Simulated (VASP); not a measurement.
Computed with PBE GGA, VASP's PBE PAW potentials (set 64) (plane waves; VASP).

A VASP calculation is set up with these files.

**KPOINTS**
```
Automatic
0
gamma
 12 12 12
0 0 0
```

POSCAR:
```
CoAl
1.0
  2.8498343040   0.0000000000   0.0000000000
  0.0000000000   2.8498343040   0.0000000000
  0.0000000000   0.0000000000   2.8498343040
Al Co
1 1
Cart
  1.4249171520   1.4499171519   1.4249171520
  0.0000000000   0.0000000000   0.0000000000
```

INCAR:
```
# general
SYSTEM  = CoAl
PREC    = Accurate
ENCUT   = 480   # plane-wave cut-off (eV)
LREAL   = .FALSE.
LASPH   = .TRUE.

# electronic loop
EDIFF   = 1E-7   # SCF stop (eV)
NELM    = 100
ALGO    = Normal
LMAXMIX = 4   # l cut-off of mixed one-centre charges

# smearing
ISMEAR  = 1   # Methfessel-Paxton
SIGMA   = 0.1   # width (eV)

# functional
GGA     = PE   # PBE

# ions
ISIF    = 2

# output
LWAVE   = .FALSE.
LCHARG  = .FALSE.
```

POTCAR, in this order: Al Co (PBE.64 set). Program: vasp_std.

Q: What will the output report for the number of irreducible k-points (NKPTS), number of bands (NBANDS), largest plane-wave count, number of space-group operations, FFT grid (NGX, NGY, NGZ)?

A: 
```yaml
number of irreducible k-points (NKPTS): 196
number of bands (NBANDS): 10
largest_plane_wave_count: 568
number_of_space_group_operations: 8
FFT grid (NGX, NGY, NGZ): 20 × 20 × 20
```

The compound is CoAl in the CsCl type structure. This cell was strained or had an atom moved on purpose. The run is not spin-polarised, so no magnetic state was tried.
